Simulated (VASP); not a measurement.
Computed with PBE GGA, VASP's PBE PAW potentials (set 64) (plane waves; VASP).

VASP ran on this input.

INCAR:
```
ISIF=2
LDIPOL=.TRUE.
MAGMOM=12*0.0 3*0.7
LASPH=.TRUE.   ! aspherical one-centre terms
LWAVE=.TRUE.
NSW=70
ALGO=Normal   ! blocked Davidson
IBRION=2   ! conjugate gradients
ISPIN=2   ! spin-polarised
PREC=Normal
SYSTEM=Si on NiSi2
EDIFF=1E-5   ! SCF stop (eV)
LREAL=Auto
ENCUT=350
LMAXMIX=4   ! l cut-off of mixed one-centre charges
LCHARG=.FALSE.
GGA=PE
SIGMA=0.1
ISMEAR=1
EDIFFG=-0.03   ! ionic stop
NELMIN=4
NELM=100   ! most electronic steps
LORBIT=10
DIPOL=0.5 0.5 0.5
IDIPOL=3
SYMPREC=1E-4
```

**KPOINTS**
```
Regular mesh
0
G
7 7 1
0 0 0
```

**POSCAR**
```
Si on NiSi2
1
    3.8402970000     0.0000000000     0.0000000000
   -1.9201480000     3.3257950000     0.0000000000
    0.0000000000     0.0000000000    32.0637380000
Si Ni
12 3
Direct
  0.6666670000   0.3333330000   0.2339090000
  0.3333330000   0.6666670000   0.3313230000
  0.0000000000   0.0000000000   0.2826160000
  0.0000000000   0.0000000000   0.4287380000
  0.6666670000   0.3333330000   0.3800300000
  0.3333330000   0.6666670000   0.4774450000
  0.0000000000   1.0000000000   0.5705060000
  0.3333330000   0.6666670000   0.5460580000
  0.6666670000   0.3333330000   0.6682990000
  0.0000000000   0.0000000000   0.6438500000
  0.3333330000   0.6666670000   0.7660910000
  0.6666670000   0.3333330000   0.7416430000
  0.3333330000   0.6666670000   0.2582630000
  0.0000000000   0.0000000000   0.3556770000
  0.6666670000   0.3333330000   0.4530910000
```

POTCAR, in this order: Si Ni (PBE.64 set). Program: vasp_std.

The resulting files:

**OSZICAR**
```
...
DAV:  10    -0.823152657083E+02   -0.81577E-05   -0.12121E-05  1120   0.443E-02
   9 F= -.82315266E+02 E0= -.82314775E+02  d E =-.416660E-02  mag=     0.7735
       N       E                     dE             d eps       ncg     rms          rms(c)
DAV:   1    -0.823160843211E+02   -0.82677E-03   -0.30527E-01  1552   0.226E+00    0.108E-01
DAV:   2    -0.823163543861E+02   -0.27007E-03   -0.38056E-03  2224   0.549E-01    0.961E-02
DAV:   3    -0.823163660282E+02   -0.11642E-04   -0.14898E-03  2320   0.655E-01    0.851E-02
DAV:   4    -0.823165130859E+02   -0.14706E-03   -0.19035E-03  2664   0.668E-01    0.957E-02
DAV:   5    -0.823162943926E+02    0.21869E-03   -0.14378E-03  2408   0.649E-01    0.436E-02
DAV:   6    -0.823163158580E+02   -0.21465E-04   -0.15032E-04  2336   0.181E-01    0.286E-02
DAV:   7    -0.823162977212E+02    0.18137E-04   -0.86114E-05  1840   0.122E-01    0.920E-03
DAV:   8    -0.823163094606E+02   -0.11739E-04   -0.28377E-05  1280   0.483E-02    0.695E-03
DAV:   9    -0.823163136820E+02   -0.42214E-05   -0.36107E-05  1192   0.654E-02
  10 F= -.82316314E+02 E0= -.82315839E+02  d E =-.521457E-02  mag=     0.7716
       N       E                     dE             d eps       ncg     rms          rms(c)
DAV:   1    -0.823163786451E+02   -0.69185E-04   -0.44971E-02  1552   0.867E-01    0.416E-02
DAV:   2    -0.823164270703E+02   -0.48425E-04   -0.58352E-04  2240   0.213E-01    0.393E-02
DAV:   3    -0.823164669166E+02   -0.39846E-04   -0.48920E-04  2272   0.341E-01    0.470E-02
DAV:   4    -0.823164548660E+02    0.12051E-04   -0.54764E-04  2056   0.389E-01    0.401E-02
DAV:   5    -0.823164224522E+02    0.32414E-04   -0.12738E-04  1816   0.228E-01    0.113E-02
DAV:   6    -0.823164388612E+02   -0.16409E-04   -0.29162E-05  1208   0.626E-02    0.113E-02
DAV:   7    -0.823164402501E+02   -0.13889E-05   -0.25580E-05  1184   0.653E-02
  11 F= -.82316440E+02 E0= -.82315975E+02  d E =-.534114E-02  mag=     0.7703
       N       E                     dE             d eps       ncg     rms          rms(c)
DAV:   1    -0.823182904987E+02   -0.18516E-02   -0.69923E-01  1536   0.339E+00    0.190E-01
DAV:   2    -0.823194346118E+02   -0.11441E-02   -0.14390E-02  2240   0.121E+00    0.205E-01
DAV:   3    -0.823191643500E+02    0.27026E-03   -0.40758E-03  2240   0.124E+00    0.124E-01
DAV:   4    -0.823192482085E+02   -0.83859E-04   -0.16858E-03  2448   0.906E-01    0.112E-01
DAV:   5    -0.823193201034E+02   -0.71895E-04   -0.35469E-03  2648   0.105E+00    0.119E-01
DAV:   6    -0.823190388323E+02    0.28127E-03   -0.26583E-03  2528   0.714E-01    0.416E-02
DAV:   7    -0.823190207937E+02    0.18039E-04   -0.67273E-04  2384   0.270E-01    0.211E-02
DAV:   8    -0.823190087815E+02    0.12012E-04   -0.23657E-04  1992   0.164E-01    0.107E-02
DAV:   9    -0.823190094218E+02   -0.64024E-06   -0.87077E-05  1456   0.958E-02
  12 F= -.82319009E+02 E0= -.82318504E+02  d E =-.256917E-02  mag=     0.7681
       N       E                     dE             d eps       ncg     rms          rms(c)
DAV:   1    -0.823190663322E+02   -0.57551E-04   -0.48433E-02  1536   0.891E-01    0.500E-02
DAV:   2    -0.823191456007E+02   -0.79269E-04   -0.97384E-04  2288   0.310E-01    0.512E-02
DAV:   3    -0.823191330107E+02    0.12590E-04   -0.27796E-04  2248   0.332E-01    0.352E-02
DAV:   4    -0.823191460267E+02   -0.13016E-04   -0.15585E-04  1984   0.268E-01    0.330E-02
DAV:   5    -0.823191370689E+02    0.89577E-05   -0.26441E-04  1728   0.282E-01    0.272E-02
DAV:   6    -0.823191225110E+02    0.14558E-04   -0.15809E-04  1488   0.165E-01    0.920E-03
DAV:   7    -0.823191207680E+02    0.17430E-05   -0.58664E-05  1240   0.750E-02
  13 F= -.82319121E+02 E0= -.82318615E+02  d E =-.268052E-02  mag=     0.7665
       N       E                     dE             d eps       ncg     rms          rms(c)
DAV:   1    -0.823198038381E+02   -0.68133E-03   -0.55230E-02  1536   0.912E-01    0.718E-02
DAV:   2    -0.823201950632E+02   -0.39123E-03   -0.34789E-03  2136   0.484E-01    0.811E-02
DAV:   3    -0.823202841464E+02   -0.89083E-04   -0.41164E-03  2248   0.902E-01    0.104E-01
DAV:   4    -0.823200651973E+02    0.21895E-03   -0.75627E-04  2272   0.585E-01    0.415E-02
DAV:   5    -0.823200870711E+02   -0.21874E-04   -0.48354E-04  2304   0.283E-01    0.347E-02
DAV:   6    -0.823200809625E+02    0.61086E-05   -0.17769E-04  1984   0.161E-01    0.185E-02
DAV:   7    -0.823200854939E+02   -0.45314E-05   -0.79013E-05  1408   0.124E-01
  14 F= -.82320085E+02 E0= -.82319583E+02  d E =-.964726E-03  mag=     0.7651
       N       E                     dE             d eps       ncg     rms          rms(c)
DAV:   1    -0.823201107730E+02   -0.29811E-04   -0.17625E-02  1536   0.539E-01    0.433E-02
DAV:   2    -0.823202581974E+02   -0.14742E-03   -0.12042E-03  2208   0.326E-01    0.564E-02
DAV:   3    -0.823202411657E+02    0.17032E-04   -0.13119E-03  2296   0.518E-01    0.517E-02
DAV:   4    -0.823202005114E+02    0.40654E-04   -0.18564E-04  2288   0.290E-01    0.241E-02
DAV:   5    -0.823202104877E+02   -0.99763E-05   -0.17298E-04  1728   0.168E-01    0.215E-02
DAV:   6    -0.823202042391E+02    0.62486E-05   -0.73923E-05  1496   0.106E-01
  15 F= -.82320204E+02 E0= -.82319716E+02  d E =-.108347E-02  mag=     0.7642
       N       E                     dE             d eps       ncg     rms          rms(c)
DAV:   1    -0.823207402560E+02   -0.52977E-03   -0.10251E-01  1536   0.127E+00    0.795E-02
DAV:   2    -0.823211616495E+02   -0.42139E-03   -0.42921E-03  2112   0.488E-01    0.786E-02
DAV:   3    -0.823214360661E+02   -0.27442E-03   -0.59078E-03  2376   0.972E-01    0.128E-01
DAV:   4    -0.823210075929E+02    0.42847E-03   -0.14556E-03  2464   0.752E-01    0.497E-02
DAV:   5    -0.823209983960E+02    0.91969E-05   -0.47708E-04  2360   0.290E-01    0.325E-02
DAV:   6    -0.823209931630E+02    0.52330E-05   -0.16495E-04  1960   0.133E-01    0.179E-02
DAV:   7    -0.823210044429E+02   -0.11280E-04   -0.17673E-04  1496   0.144E-01    0.204E-02
DAV:   8    -0.823209903062E+02    0.14137E-04   -0.10079E-04  1456   0.126E-01    0.432E-03
DAV:   9    -0.823209977157E+02   -0.74095E-05   -0.13381E-05  1160   0.248E-02
  16 F= -.82320998E+02 E0= -.82320479E+02  d E =-.793477E-03  mag=     0.7634
       N       E                     dE             d eps       ncg     rms          rms(c)
DAV:   1    -0.823210414536E+02   -0.51147E-04   -0.13921E-01  1536   0.147E+00    0.941E-02
DAV:   2    -0.823214552174E+02   -0.41376E-03   -0.47231E-03  2080   0.530E-01    0.862E-02
DAV:   3    -0.823215322268E+02   -0.77009E-04   -0.32782E-03  2256   0.618E-01    0.650E-02
DAV:   4    -0.823217063125E+02   -0.17409E-03   -0.36402E-03  2640   0.804E-01    0.115E-01
DAV:   5    -0.823213644171E+02    0.34190E-03   -0.12695E-03  2472   0.632E-01    0.340E-02
DAV:   6    -0.823213719644E+02   -0.75473E-05   -0.14461E-04  2280   0.143E-01    0.212E-02
DAV:   7    -0.823213820071E+02   -0.10043E-04   -0.83444E-05  1488   0.112E-01    0.196E-02
DAV:   8    -0.823213826624E+02   -0.65535E-06   -0.96971E-05  1416   0.128E-01
  17 F= -.82321383E+02 E0= -.82320839E+02  d E =-.117842E-02  mag=     0.7629
       N       E                     dE             d eps       ncg     rms          rms(c)
DAV:   1    -0.823218401419E+02   -0.45813E-03   -0.20819E-01  1536   0.185E+00    0.102E-01
DAV:   2    -0.823224707116E+02   -0.63057E-03   -0.48821E-03  2128   0.904E-01    0.155E-01
DAV:   3    -0.823224992432E+02   -0.28532E-04   -0.57599E-03  2400   0.134E+00    0.122E-01
DAV:   4    -0.823221995904E+02    0.29965E-03   -0.29636E-03  2656   0.787E-01    0.554E-02
DAV:   5    -0.823221476132E+02    0.51977E-04   -0.11009E-03  2216   0.356E-01    0.330E-02
DAV:   6    -0.823221539541E+02   -0.63409E-05   -0.49961E-04  2304   0.200E-01    0.171E-02
DAV:   7    -0.823221665898E+02   -0.12636E-04   -0.15969E-04  2024   0.144E-01    0.163E-02
DAV:   8    -0.823221713419E+02   -0.47520E-05   -0.33381E-05  1392   0.928E-02
  18 F= -.82322171E+02 E0= -.82321627E+02  d E =-.788679E-03  mag=     0.7615
```

OUTCAR:
```
------------------------ aborting loop because EDIFF is reached ----------------------------------------
  FORCE on cell =-STRESS in cart. coord.  units (eV):
  Direction    XX          YY          ZZ          XY          YZ          ZX
  --------------------------------------------------------------------------------------
  Total        0.6899545      0.6899546      0.6153118      0.0000001     -0.0000000      0.0000000
  in kB        2.6993338      2.6993342      2.4073067      0.0000004     -0.0000000      0.0000000
  external PRESSURE =       2.6019915 kB  Pullay stress =       0.0000000 kB
  volume of cell :      409.52
      direct lattice vectors                 reciprocal lattice vectors
     3.840297000  0.000000000  0.000000000     0.260396527  0.150339955  0.000000000
    -1.920148000  3.325795000  0.000000000     0.000000000  0.300679988  0.000000000
     0.000000000  0.000000000 32.063738000     0.000000000  0.000000000  0.031187880
 POSITION                                       TOTAL-FORCE (eV/Angst)
 -----------------------------------------------------------------------------------
      1.92015      1.10860      7.58956         0.000000      0.000000     -0.013411
     -0.00000      2.21720     10.61239        -0.000000      0.000000     -0.009100
      3.84030      0.00000      8.98776         0.000000     -0.000000     -0.011646
      3.84030      0.00000     13.78760         0.000000     -0.000000     -0.004925
      1.92015      1.10860     12.12791        -0.000000      0.000000     -0.021882
     -0.00000      2.21720     15.19180         0.000000     -0.000000      0.004480
      0.00000      0.00000     18.32292         0.000000     -0.000000      0.012224
     -0.00000      2.21720     17.54316        -0.000000     -0.000000      0.025001
      1.92015      1.10860     21.48054         0.000000     -0.000000      0.006272
      0.00000      0.00000     20.69409         0.000000     -0.000000      0.023674
     -0.00000      2.21720     24.59009         0.000000     -0.000000     -0.000998
      1.92015      1.10860     23.87577         0.000000     -0.000000      0.010608
     -0.00000      2.21720      8.30060        -0.000000      0.000000     -0.023238
     -0.00000      0.00000     11.36372         0.000000     -0.000000     -0.006180
      1.92015      1.10860     14.38827        -0.000000      0.000000      0.009120
 -----------------------------------------------------------------------------------
    total drift:                               -0.000009      0.000020     -0.001389
  FREE ENERGIE OF THE ION-ELECTRON SYSTEM (eV)
  ---------------------------------------------------
  free  energy   TOTEN  =       -82.3221713419 eV

  energy  without entropy=      -82.3205378067  energy(sigma->0) =      -82.32162683

 total charge

# of ion       s       p       d       tot
------------------------------------------
    1        0.816   0.779   0.000   1.595
    2        0.727   0.843   0.000   1.570
    3        0.725   0.860   0.000   1.585
    4        0.715   0.857   0.000   1.571
    5        0.731   0.854   0.000   1.585
    6        0.744   0.872   0.000   1.616
    7        0.756   0.934   0.000   1.690
    8        0.759   0.927   0.000   1.686
    9        0.760   0.921   0.000   1.681
   10        0.755   0.934   0.000   1.689
   11        0.786   0.878   0.000   1.665
   12        0.753   0.930   0.000   1.683
   13        0.552   0.721   8.427   9.700
   14        0.557   0.772   8.421   9.750
   15        0.558   0.745   8.438   9.742
--------------------------------------------------
tot         10.694  12.827  25.286  48.807

 magnetization (x)

# of ion       s       p       d       tot
------------------------------------------
    1       -0.005  -0.012   0.000  -0.018
    2       -0.001  -0.001   0.000  -0.003
    3       -0.001  -0.003   0.000  -0.004
    4        0.001  -0.000   0.000   0.001
    5       -0.001  -0.003   0.000  -0.004
    6        0.001  -0.003   0.000  -0.002
    7        0.002   0.007   0.000   0.009
    8        0.000   0.002   0.000   0.002
    9        0.009   0.039   0.000   0.048
   10        0.003   0.013   0.000   0.017
   11        0.033   0.186   0.000   0.218
   12        0.000   0.008   0.000   0.009
   13       -0.001  -0.001  -0.028  -0.030
   14       -0.001  -0.003  -0.010  -0.013
   15       -0.000  -0.005  -0.008  -0.013
--------------------------------------------------
tot          0.040   0.223  -0.045   0.218

 reached required accuracy - stopping structural energy minimisation
```
(Selected blocks of OUTCAR.)

### CONTCAR
```
Si on NiSi2
   1.00000000000000
     3.8402970000000001    0.0000000000000000    0.0000000000000000
    -1.9201480000000000    3.3257949999999998    0.0000000000000000
     0.0000000000000000    0.0000000000000000   32.0637380000000007
  Si              Ni
    12     3
Direct
     0.6666669999999968    0.3333330000000032    0.2367022613616443
     0.3333330000000032    0.6666669999999968    0.3309777909123368
     1.0000000000000000    0.0000000000000000    0.2803091916720515
     1.0000000000000000    0.0000000000000000    0.4300060589286085
     0.6666669999999968    0.3333330000000032    0.3782438437222718
     0.3333330000000032    0.6666669999999968    0.4738000112401293
     0.0000000000000000    0.0000000000000000    0.5714530508072787
     0.3333330000000032    0.6666669999999968    0.5471338818511476
     0.6666669999999968    0.3333330000000032    0.6699324550440887
     0.0000000000000000    0.0000000000000000    0.6454048202379108
     0.3333330000000032    0.6666669999999968    0.7669127586326334
     0.6666669999999968    0.3333330000000032    0.7446347493178441
     0.3333330000000032    0.6666669999999968    0.2588780950601459
     0.0000000000000000    0.0000000000000000    0.3544103486679315
     0.6666669999999968    0.3333330000000032    0.4487396825439814
```

The cell is a slab of two materials on one fixed in-plane lattice, with vacuum along c and bare, unreconstructed 1×1 surfaces. The moment sits mainly on the outermost Si atom of the silicon side (ion 11), a dangling bond of this model surface, and not on Ni or at the interface.
